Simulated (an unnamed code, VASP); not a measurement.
# Ta2NF2: VASP beside the unnamed code

One calculation is typed for both programs; each brings its own data sets. How far apart do they land? The cell is taken from a series of runs on this material, whose earlier steps may have relaxed, scaled, displaced or heated it; both programs get it as it stands.

Calculated with the unnamed code; plane waves, with VASP 6.6.1 beside it; PBEsol.

## Step 1: The starting structure

The cell holds 5 atoms: 1 N, 2 Ta and 2 F. Its edges and angles: a = 3.255 Å, b = 3.255 Å, c = 33.200 Å, α = 90.0°, β = 90.0°, γ = 120.0°. Vacuum lies along c.

## Step 2: unnamed code: zone-centre phonons, PBEsol

The unnamed code runs on its default PAW (the set named soft_2) files.

Second derivatives magnify differences that forces hide, and they need a tight electronic threshold.

The input, input.yaml:

```yaml
crystal:
  lattice:
    - [3.2550074214, 0.0, 0.0]
    - [-1.6275037107, 2.8189191164, 0.0]
    - [0.0, 0.0, 33.2]
  atoms:
    - { symbol: "N", position: [0.0, 0.0, 0.3012048193] }
    - { symbol: Ta, position: [0.3333333333, 0.6666666667, 0.3310790105] }
    - { symbol: Ta, position: [0.6666666667, 0.3333333333, 0.2713306281] }
    - { symbol: F, position: [0.6666666667, 0.3333333333, 0.3707335699] }
    - { symbol: F, position: [0.3333333333, 0.6666666667, 0.2316760686] }
  periodic: [true, true, false]
kpoints:
  mp_grid: { grid: [12, 12, 1] }
hamiltonian:
  xc: pbesol
scf:
  occupations: { method: methfessel_paxton, width: 0.15 }
output:
  eigenvalues: true
phonons:
  method: dfpt
```

Launch:

```console
$ dft run input.yaml --threads 8 --pin off --max-ram 14336MiB --backend cpu --events-out ev --progress --plain --runs-dir out
```

Numbers of over 12 decimals in the logs are rounded to 6 here.

Log:

```text
Warning: crystal.symmetry: narrowed to the stabiliser of the run's FFT grids — unitary ops 12 → 6. A phonons.method: dfpt run fills in the rows of the dynamical matrix that it does not solve by its symmetry operations, which is exact only for operations that map its FFT grids onto themselves: filled in by any other, the frequencies could depend on the order in which like atoms are typed, or, by more than the grids' own error, on where the crystal sits among the grids' points. Excluded: 6 operations. The run can therefore solve more perturbations, solve them on more k-points, or both, and cost more. [rest of the remark cut]
Engine: dft, aarch64-unknown-linux-gnu
Pseudopotentials: kind: paw
Pseudopotential: N, paw, valence charge 5, recommended cutoff 420 eV (normal), N.paw
Pseudopotential: Ta, paw, valence charge 13, recommended cutoff 420 eV (normal), Ta.paw
Pseudopotential: F, paw, valence charge 7, recommended cutoff 420 eV (normal), F.paw
Functional definition: PBEsol
  exchange = pbesol_x
  correlation = pbesol_c
Crystal: 5 atoms, lattice volume = 304.630 Å³
Basis set: ecut = 420 eV, 6063 PW (Γ), exchange–correlation on 48×48×450 points (8 copies of the dense FFT grid, shifted against one another)
Bands: 28, of which v1, the nominal top of the filled ones, is band 23 counted from 1 (22 counted from 0)
Symmetry: 12 space group operations
k-points: 43 of 144 (irreducible under 2 space group operations, time reversal used)
Non-local potential: N, projectors of the file, l = 0: 2, l = 1: 2, l = 2: 1
Non-local potential: Ta, projectors of the file, l = 0: 3, l = 1: 2, l = 2: 2, l = 3: 1
Non-local potential: F, projectors of the file, l = 0: 2, l = 1: 2, l = 2: 1
PAW form: soft (Blöchl's): semilocal exchange-correlation on the pseudo side does not see the compensation charge
PAW frozen core: N, regenerated for the run's functional, and the local potential with it (the file was generated under x = pbe(κ = 0.804, μ = 0.219515), c = pbe(β = 0.066725))
PAW frozen core: Ta, regenerated for the run's functional, and the local potential with it (the file was generated under x = pbe(κ = 0.804, μ = 0.219515), c = pbe(β = 0.066725))
PAW frozen core: F, regenerated for the run's functional, and the local potential with it (the file was generated under x = pbe(κ = 0.804, μ = 0.219515), c = pbe(β = 0.066725))
PAW one-centre angular grid: N, 110 points (default); XC on 64 Gauss nodes
PAW one-centre angular grid: Ta, 590 points (default); XC on 64 Gauss nodes
PAW one-centre angular grid: F, 110 points (default); XC on 64 Gauss nodes
Initial density: superposition of atomic densities (neutral atoms: chi_scale 0, normalization atom), corrected by the library's trained network
Initial wavefunctions: pseudopotential atomic-orbital guess
Functional: x = pbesol(κ = 0.804, μ = 0.123457), c = pbesol(β = 0.046)
SCF iter   1: F=—  HF=-21594.792018 eV  |F-HF|=—  |Δ(HF+E_count)|=         —  Δρ=7.79e-3  dr2=1.92e-1  ethr=1.77e-3  ⟨swp⟩=11.5  Hψ=8805  notcnv=0
preconditioner: auto → LDOS  [insulator: Δε(μ)=0.173 eV  Ē_g=9.259 eV  σ=0.150 eV  W_gap=0.65  n_scr=20 (ndim 8)  ℏωp=10.6 eV  f_vac=0.784  D(μ)=1.44/eV (n_scr^D=8)  ε∞_Penn≈2.3  β→1.0]
SCF iter   2: F=—  HF=-21594.769769 eV  |F-HF|=—  |Δ(HF+E_count)|=   2.22e-2  S|Δr|=    0.00e0  Δρ=6.28e-3  dr2=8.38e-2  ethr=4.26e-4  ⟨swp⟩=3.2  Hψ=2928  notcnv=0  defer=31
SCF iter   3: F=—  HF=-21594.750317 eV  |F-HF|=—  |Δ(HF+E_count)|=   1.95e-2  S|Δr|=    0.00e0  Δρ=1.45e-3  dr2=3.68e-3  ethr=1.86e-4  ⟨swp⟩=2.8  Hψ=2368  notcnv=0  defer=31
SCF iter   4: F=—  HF=-21594.749464 eV  |F-HF|=—  |Δ(HF+E_count)|=   8.54e-4  S|Δr|=    0.00e0  Δρ=1.54e-4  dr2=6.68e-5  ethr=8.19e-6  ⟨swp⟩=4.0  Hψ=3095  notcnv=0  defer=31
SCF iter   5: F=—  HF=-21594.749484 eV  |F-HF|=—  |Δ(HF+E_count)|=   2.01e-5  S|Δr|=    0.00e0  Δρ=4.12e-5  dr2=4.99e-6  ethr=1.48e-7  ⟨swp⟩=3.4  Hψ=2729  notcnv=0  defer=31
SCF iter   6: F=—  HF=-21594.749487 eV  |F-HF|=—  |Δ(HF+E_count)|=   3.66e-6  S|Δr|=    0.00e0  Δρ=1.01e-5  dr2=2.28e-7  ethr=1.11e-8  ⟨swp⟩=3.8  Hψ=2852  notcnv=0  defer=31
SCF iter   7: F=—  HF=-21594.749311 eV  |F-HF|=—  |Δ(HF+E_count)|=   1.76e-4  S|Δr|=    0.00e0  Δρ=2.71e-6  dr2=1.58e-8  ethr=5.08e-10  ⟨swp⟩=3.6  Hψ=2835  notcnv=0  defer=31
SCF iter   8: F=—  HF=-21594.749311 eV  |F-HF|=—  |Δ(HF+E_count)|=   8.00e-8  S|Δr|=    0.00e0  Δρ=4.54e-7  dr2=4.44e-10  ethr=3.52e-11  ⟨swp⟩=3.8  Hψ=2779  notcnv=0  defer=31
SCF iter   9: F=—  HF=-21594.749311 eV  |F-HF|=—  |Δ(HF+E_count)|=   4.67e-9  S|Δr|=    0.00e0  Δρ=1.02e-7  dr2=2.39e-11  ethr=1.00e-12  ⟨swp⟩=3.5  Hψ=2770  notcnv=0  defer=31
SCF iter  10: F=-21594.749311 eV  HF=-21594.749311 eV  |F-HF|=2.26e-10  |Δ(HF+E_count)|=  1.78e-10  S|Δr|=    0.00e0  Δρ=2.28e-8  dr2=6.04e-13  ethr=1.00e-12  ⟨swp⟩=21.3  Hψ=10479  notcnv=0
SCF 1 converged in 10 iterations: F = -21594.749311 eV  dr2 = 6.04e-13
  greatest PAW one-centre occupation: 1.000 electrons in one spin orbital (limit 2), on the Ta atom at site 2 (counted from 0), in its partial waves of l = 0
DFPT response loops at Γ: preconditioner auto → none (partly filled bands, converged f_vac=0.786); β = 0.50; Broyden in place of MSR1
SCF converged after 10 iterations
Stability not checked: this state was not tested for a lower state beside it, because cold or Methfessel-Paxton smearing, or corrected tetrahedra, fill the levels in a way that the test cannot read (fill_not_monotonic; see scf.lower_state_search)
Free energy (F): -21594.749311 eV
Harris-Foulkes:  -21594.749311 eV  (|F-HF|=2.26e-10)
Internal energy: -21594.750456 eV  (E = F + TS)
E sigma→0 (E₀):  -21594.749598 eV
Entropy (-TS):   0.001145 eV (0.229 meV/atom)
Fermi energy:    -3.439903 eV
--- Per-component energies (eV) ---
  E_band       = -1157.237580
  E_kinetic    = 1283.772649
  E_local      = -132363.116098  (includes V_loc(G=0)·N_el)
  E_nonlocal   = 229.715014
  E_hartree    = 65381.636395
  E_xc         = -652.057573
  E_vxc        = -688.166570  (∫ρ·V_xc dr)
  E_paw        = -17056.092369  (= ΣΔE_a)
  E_vpaw       = -382.719820  (= ΣTr[D̂ρ^β])
  E_aug_tail   = 0.004446  (compensation charges beyond the density's cutoff)
  E_ewald      = 61580.846803
  E_core_change = 0.540277  (= ΣΔE_core)
  E_smearing   = 0.001145  (= −TS)
  E_closure    = -0.000000  (closes the sum)
  Σ components = -21594.749311   (vs F -21594.749311, Δ=0.00e0)
--- Band table (eV; the first three rows and the last of 43) ---
  k-point 0: bands = [... 19 lower, -10.0516, -5.9646, -5.9646, -4.1415, -3.6194, -2.4009, -1.8686, -1.8686, ... 1 higher]
  k-point 1: bands = [... 19 lower, -10.0191, -6.1423, -5.8193, -3.9687, -3.2699, -2.6004, -2.3293, -1.8814, ... 1 higher]
  k-point 2: bands = [... 19 lower, -9.9984, -6.4958, -5.4116, -3.8626, -2.7952, -2.6275, -2.3589, -1.8292, ... 1 higher]
  k-point 42: bands = [... 19 lower, -10.1388, -6.1314, -5.5316, -3.3011, -1.7068, -1.6293, -1.1057, -0.7860, ... 1 higher]
--- Phonons (Γ-DFPT): 10 representative perturbations + reference, on 43 of 144 k-points (Σ response iterations 49) ---
  ASR residual: 3.174e-5 → 0.000e0 eV/Å²; symmetrization residual: 6.769e-6 eV/Å²
  The last average, over the group as it would stand without the narrowing to the FFT grids, took up to 3.818e-6 eV/Å² of the zone centre's force constants
  ASR residual per site (eV/Å²): 3.17e-5 2.53e-5 1.80e-5 1.80e-5 2.85e-5
  Γ frequencies (cm⁻¹): 0.00 0.00 0.00 122.42 122.42 192.90 192.90 212.17 212.17 235.06 350.83 373.72 437.30 648.44 648.44
  non-analytic LO–TO correction: not included (Born effective charges unavailable; polar crystals: no LO–TO splitting at Γ)
```

Elapsed: 66 s, on 8 threads of Arm Neoverse V2, shared host; peak memory 1.7 GiB.

## Step 3: VASP: zone-centre phonons, PBEsol

The same cell, functional, mesh and smearing now go to VASP, with its own data sets.

Lines of VASP's logs that name or quote its potential files are left out.

The input, INCAR:

```
SYSTEM = Ta2NF2
PREC = Accurate
ENCUT = 600
EDIFF = 1E-08
NELM = 120
ISMEAR = 1
SIGMA = 0.15
LREAL = .FALSE.
ALGO = Normal
GGA = PS
NBANDS = 26
LASPH = .TRUE.
LORBIT = 11
LWAVE = .FALSE.
LCHARG = .FALSE.
ISIF = 2
IBRION = 8
GGA_COMPAT = .FALSE.
NELMDL = -8
KPAR = 2
```

The input, POSCAR:

```
Ta2NF2
1.0
    3.2550074214      0.0000000000      0.0000000000
   -1.6275037107      2.8189191164      0.0000000000
    0.0000000000      0.0000000000     33.2000000000
N Ta F
1 2 2
Direct
    0.0000000000      0.0000000000      0.3012048193
    0.3333333333      0.6666666667      0.3310790105
    0.6666666667      0.3333333333      0.2713306281
    0.6666666667      0.3333333333      0.3707335699
    0.3333333333      0.6666666667      0.2316760686
```

The input, KPOINTS:

```
Automatic mesh
0
Gamma
12 12 1
0 0 0
```

Potentials, in the order of the species: N, Ta_pv and F (PBE family, release 64).

Launch:

```console
$ mpirun -np 2 vasp_std
```

Log:

```text
[banner, memory and clock lines left out]
running    2 mpi-ranks, on    1 nodes
 distrk:  each k-point on    1 cores,    2 groups
 distr:  one band on    1 cores,    1 groups

 POSCAR found type information on POSCAR N TaF
 POSCAR found :  3 types and       5 ions
|                                                                             |
|               ----> ADVICE to this user running VASP <----                  |
|                                                                             |
|     You enforced a specific xc type in the INCAR file but a different       |
|     [... a line on the potential file left out ...]
|     I HOPE YOU KNOW WHAT YOU ARE DOING!                                     |
|                                                                             |

 LDA part: xc-table for (Slater+PW92), standard interpolation
 POSCAR, INCAR and KPOINTS ok, starting setup
 FFT: planning ... GRIDC
 FFT: planning ... GRID_SOFT
 FFT: planning ... GRID
 WAVECAR not read
 entering main loop
       N       E                     dE             d eps       ncg     rms          rms(c)
DAV:   1     0.406712819605E+03    0.40671E+03   -0.21174E+04  1172   0.138E+03
DAV:   2    -0.382044010671E+01   -0.41053E+03   -0.40433E+03  1360   0.330E+02
DAV:   3    -0.493407225642E+02   -0.45520E+02   -0.45014E+02  1168   0.113E+02
DAV:   4    -0.505902701551E+02   -0.12495E+01   -0.12294E+01  1302   0.194E+01
DAV:   5    -0.506196428098E+02   -0.29373E-01   -0.29207E-01  1308   0.266E+00
DAV:   6    -0.506205288086E+02   -0.88600E-03   -0.88451E-03  1328   0.457E-01
DAV:   7    -0.506205586382E+02   -0.29830E-04   -0.29818E-04  1318   0.834E-02
DAV:   8    -0.506205599935E+02   -0.13553E-05   -0.13549E-05  1320   0.179E-02    0.318E+01
DAV:   9    -0.458274115159E+02    0.47931E+01   -0.27422E+01  1300   0.323E+01    0.143E+01
DAV:  10    -0.456180985636E+02    0.20931E+00   -0.16450E+00  1166   0.845E+00    0.603E+00
DAV:  11    -0.455834662410E+02    0.34632E-01   -0.15460E-01  1244   0.255E+00    0.601E-01
DAV:  12    -0.455767708376E+02    0.66954E-02   -0.37047E-02  1350   0.112E+00    0.274E-01
DAV:  13    -0.455756754478E+02    0.10954E-02   -0.45854E-03  1192   0.477E-01    0.122E-01
DAV:  14    -0.455752214760E+02    0.45397E-03   -0.11480E-03  1302   0.211E-01    0.616E-02
[...]
DAV:  23    -0.455763200982E+02   -0.12293E-04   -0.62397E-07  1040   0.219E-03    0.301E-04
DAV:  24    -0.455763249728E+02   -0.48745E-05   -0.33283E-07  1030   0.124E-03    0.213E-04
DAV:  25    -0.455763258095E+02   -0.83670E-06   -0.30944E-08   968   0.493E-04    0.122E-04
DAV:  26    -0.455763263150E+02   -0.50547E-06   -0.19260E-08   842   0.436E-04    0.738E-05
DAV:  27    -0.455763263970E+02   -0.81998E-07   -0.19624E-09   806   0.140E-04    0.473E-05
DAV:  28    -0.455763264441E+02   -0.47112E-07   -0.68709E-10   756   0.111E-04    0.865E-06
DAV:  29    -0.455763264616E+02   -0.17504E-07    0.34114E-11   710   0.524E-05    0.823E-06
DAV:  30    -0.455763264659E+02   -0.42764E-08    0.30482E-10   602   0.212E-05
   1 F= -.45576326E+02 E0= -.45576694E+02  d E =0.110336E-02
 Linear response reoptimize wavefunctions to high precision
DAV:   1    -0.455763264713E+02   -0.54551E-08    0.28118E-10   706   0.254E-05
DAV:   2    -0.455763264713E+02    0.43656E-10    0.32806E-10   550   0.754E-06
 Linear response DOF=           6
 Linear response progress:
  Degree of freedom:   1/  6
       N       E                     dE             d eps       ncg     rms          rms(c)
RMM:   1    -0.234862320920E+00   -0.23486E+00    0.18424E-01  4964   0.242E+00
RMM:   2    -0.230902510382E+00    0.39598E-02   -0.21596E-02  3785   0.531E-01    0.291E-01
RMM:   3    -0.231928282471E+00   -0.10258E-02   -0.36333E-03  3905   0.207E-01    0.159E-01
RMM:   4    -0.233249693781E+00   -0.13214E-02   -0.81404E-04  3763   0.125E-01    0.285E-02
RMM:   5    -0.233264886136E+00   -0.15192E-04   -0.92914E-05  4102   0.367E-02    0.100E-02
RMM:   6    -0.233208790139E+00    0.56096E-04   -0.13065E-05  4190   0.124E-02    0.626E-03
RMM:   7    -0.233197766636E+00    0.11024E-04   -0.17956E-06  4165   0.385E-03    0.375E-03
[...]
RMM:  11    -0.259597110625E+00   -0.35999E-06   -0.10905E-07  1811   0.185E-04    0.298E-05
RMM:  12    -0.259597113125E+00   -0.25002E-08    0.61773E-08  1778   0.946E-05    0.182E-05
 first order change of Fermi-energy  -0.85519E-04
 force on displaced ion       1 direction 3 :   0.000   0.000  -9.241
 Linear response progress:
  Degree of freedom:   3/  6
       N       E                     dE             d eps       ncg     rms          rms(c)
RMM:   1    -0.132094199130E+00   -0.13209E+00    0.12539E+01  4060   0.208E+01
RMM:   2    -0.165483995406E+00   -0.33390E-01   -0.46464E-02  6099   0.134E+00    0.191E-01
RMM:   3    -0.165697754007E+00   -0.21376E-03   -0.93663E-03  6829   0.376E-01    0.109E-01
RMM:   4    -0.165642057447E+00    0.55697E-04   -0.97654E-04  7637   0.128E-01    0.298E-02
RMM:   5    -0.165643834902E+00   -0.17775E-05   -0.89301E-05  7964   0.360E-02    0.100E-02
RMM:   6    -0.165636441600E+00    0.73933E-05   -0.33364E-05  7773   0.146E-02    0.819E-03
RMM:   7    -0.165633147842E+00    0.32938E-05   -0.18187E-05  7617   0.863E-03    0.196E-03
RMM:   8    -0.165634418850E+00   -0.12710E-05   -0.98568E-06  8281   0.330E-03    0.771E-04
[...]
RMM:  23    -0.165639731974E+00   -0.12285E-06   -0.84612E-08  8464   0.114E-04    0.203E-05
RMM:  24    -0.165639725505E+00    0.64697E-08   -0.74185E-08  7948   0.955E-05    0.169E-05
 first order change of Fermi-energy   0.13594E-03
 force on displaced ion       2 direction 1 : -13.575  -0.003  -0.001
 Linear response progress:
  Degree of freedom:   4/  6
       N       E                     dE             d eps       ncg     rms          rms(c)
RMM:   1    -0.207809449036E+00   -0.20781E+00    0.13550E+01  1054   0.214E+01
RMM:   2    -0.245004719430E+00   -0.37195E-01   -0.51123E-02  1568   0.140E+00    0.347E-01
RMM:   3    -0.244444847389E+00    0.55987E-03   -0.96360E-03  1750   0.399E-01    0.215E-01
RMM:   4    -0.244268645998E+00    0.17620E-03   -0.20881E-03  1803   0.218E-01    0.103E-01
RMM:   5    -0.244283562014E+00   -0.14916E-04   -0.11882E-03  1821   0.131E-01    0.857E-02
RMM:   6    -0.244029983693E+00    0.25358E-03   -0.17235E-04  1750   0.721E-02    0.176E-02
RMM:   7    -0.244048266108E+00   -0.18282E-04   -0.47455E-05  1943   0.293E-02    0.873E-03
RMM:   8    -0.244042587180E+00    0.56789E-05   -0.15609E-05  1735   0.139E-02    0.344E-03
RMM:   9    -0.244032480394E+00    0.10107E-04   -0.14456E-05  1843   0.476E-03    0.162E-03
RMM:  10    -0.244013708145E+00    0.18772E-04   -0.13082E-05  1753   0.437E-03    0.118E-03
RMM:  11    -0.244004780776E+00    0.89274E-05   -0.79302E-06  1733   0.270E-03    0.623E-04
RMM:  12    -0.243986971418E+00    0.17809E-04   -0.26575E-05  1738   0.306E-03    0.333E-04
RMM:  13    -0.243979106664E+00    0.78648E-05   -0.33958E-06  1817   0.115E-03    0.168E-04
RMM:  14    -0.243974848036E+00    0.42586E-05   -0.45170E-07  1875   0.670E-04    0.152E-04
[...]
RMM:  19    -0.243971656294E+00    0.12621E-06    0.12195E-07  1907   0.173E-04    0.531E-06
RMM:  20    -0.243971663235E+00   -0.69406E-08    0.21939E-07  1894   0.127E-04    0.336E-06
RMM:  21    -0.243971626214E+00    0.37021E-07    0.15869E-07  1916   0.121E-04    0.247E-06
RMM:  22    -0.243971609829E+00    0.16385E-07    0.30852E-07  1864   0.104E-04    0.123E-06
RMM:  23    -0.243971604129E+00    0.56997E-08    0.19004E-07  1797   0.102E-04    0.771E-07
RMM:  24    -0.243971597154E+00    0.69754E-08    0.31095E-07  1846   0.904E-05    0.512E-07
RMM:  25    -0.243971621257E+00   -0.24103E-07   -0.73368E-08  1769   0.913E-05    0.422E-07
RMM:  26    -0.243971625011E+00   -0.37540E-08    0.46496E-09  1726   0.885E-05    0.272E-07
 first order change of Fermi-energy   0.59468E+01
 force on displaced ion       2 direction 3 :   0.000  -0.000 -29.737
 Linear response progress:
  Degree of freedom:   5/  6
       N       E                     dE             d eps       ncg     rms          rms(c)
RMM:   1    -0.526591545628E+00   -0.52659E+00    0.67151E-01  7340   0.384E+00
RMM:   2    -0.521969008461E+00    0.46225E-02   -0.12933E-02  6291   0.706E-01    0.119E-01
RMM:   3    -0.523064080656E+00   -0.10951E-02   -0.17735E-03  6668   0.184E-01    0.692E-02
RMM:   4    -0.524317722843E+00   -0.12536E-02   -0.33316E-04  6800   0.882E-02    0.132E-02
RMM:   5    -0.524439754184E+00   -0.12203E-03   -0.54141E-05  7626   0.268E-02    0.558E-03
RMM:   6    -0.524413761755E+00    0.25992E-04   -0.51254E-06  7078   0.885E-03    0.431E-03
RMM:   7    -0.524405200161E+00    0.85616E-05   -0.13507E-06  7332   0.436E-03    0.291E-03
RMM:   8    -0.524399748631E+00    0.54515E-05   -0.13112E-07  7171   0.127E-03    0.145E-03
RMM:   9    -0.524405257002E+00   -0.55084E-05   -0.97269E-08  6416   0.959E-04    0.230E-04
RMM:  10    -0.524405229635E+00    0.27368E-07    0.11650E-08  7210   0.272E-04    0.918E-05
RMM:  11    -0.524405664146E+00   -0.43451E-06    0.67441E-09  7216   0.151E-04    0.148E-05
RMM:  12    -0.524405794856E+00   -0.13071E-06    0.11395E-08  7285   0.801E-05    0.149E-05
RMM:  13    -0.524405762403E+00    0.32453E-07    0.21443E-08  7442   0.632E-05    0.260E-06
RMM:  14    -0.524405761969E+00    0.43461E-09    0.23840E-08  7429   0.572E-05    0.700E-07
 first order change of Fermi-energy   0.84839E-05
 force on displaced ion       4 direction 1 :  -2.596   0.000   0.001
 Linear response progress:
  Degree of freedom:   6/  6
       N       E                     dE             d eps       ncg     rms          rms(c)
RMM:   1    -0.574517433933E+00   -0.57452E+00    0.63938E-01  1872   0.385E+00
RMM:   2    -0.565626326604E+00    0.88911E-02   -0.17319E-02  1593   0.825E-01    0.182E-01
RMM:   3    -0.566333749984E+00   -0.70742E-03   -0.21546E-03  1720   0.205E-01    0.113E-01
RMM:   4    -0.567140519511E+00   -0.80677E-03   -0.17438E-03  1804   0.167E-01    0.142E-01
RMM:   5    -0.567055604051E+00    0.84915E-04   -0.60679E-04  1720   0.933E-02    0.243E-02
RMM:   6    -0.567068849235E+00   -0.13245E-04   -0.83902E-05  1828   0.339E-02    0.107E-02
RMM:   7    -0.566898624211E+00    0.17023E-03   -0.47969E-06  1711   0.155E-02    0.322E-03
RMM:   8    -0.566861612800E+00    0.37011E-04    0.11322E-06  1929   0.615E-03    0.179E-03
RMM:   9    -0.566824041705E+00    0.37571E-04   -0.13926E-06  1674   0.356E-03    0.920E-04
RMM:  10    -0.566798634579E+00    0.25407E-04   -0.18195E-06  1795   0.308E-03    0.564E-04
RMM:  11    -0.566778887131E+00    0.19747E-04   -0.17610E-06  1708   0.228E-03    0.302E-04
RMM:  12    -0.566773140683E+00    0.57464E-05    0.25730E-07  1757   0.992E-04    0.194E-04
RMM:  13    -0.566768152981E+00    0.49877E-05    0.40523E-07  1747   0.807E-04    0.105E-04
RMM:  14    -0.566766843807E+00    0.13092E-05    0.86204E-07  1757   0.433E-04    0.719E-05
[...]
RMM:  21    -0.566764727778E+00    0.17274E-07    0.90365E-07  1783   0.796E-05    0.978E-07
RMM:  22    -0.566764717757E+00    0.10021E-07    0.81735E-07  1789   0.726E-05    0.775E-07
RMM:  23    -0.566764710654E+00    0.71029E-08    0.86086E-07  1730   0.648E-05    0.404E-07
RMM:  24    -0.566764709489E+00    0.11647E-08    0.84499E-07  1701   0.618E-05    0.219E-07
RMM:  25    -0.566764709755E+00   -0.26586E-09    0.84400E-07  1623   0.609E-05    0.210E-07
RMM:  26    -0.566764707680E+00    0.20751E-08    0.85701E-07  1428   0.595E-05    0.106E-07
RMM:  27    -0.566764708220E+00   -0.54016E-09    0.84962E-07  1479   0.597E-05    0.105E-07
RMM:  28    -0.566764708169E+00    0.50719E-10    0.84548E-07  1252   0.593E-05    0.713E-08
 first order change of Fermi-energy  -0.27856E+01
 force on displaced ion       4 direction 3 :   0.000  -0.000  -8.764
 Linear response finished
```

[end of part 1 of 2]

[Lines on the potential files, build, host, timing and source positions are cut from VASP's logs without a mark.]

[Logs are printed without paths, hosts, clocks, repeated set-up lines and the standing remarks that a program may print on its own settings, such as how far it seeks lower states.]

[Hosts, paths, dates, database ids (printed as entryN), source tags and the programs' standing remarks are cut or masked in the printed files.]

[VASP runs that did not converge can be left out without a line of their own.]
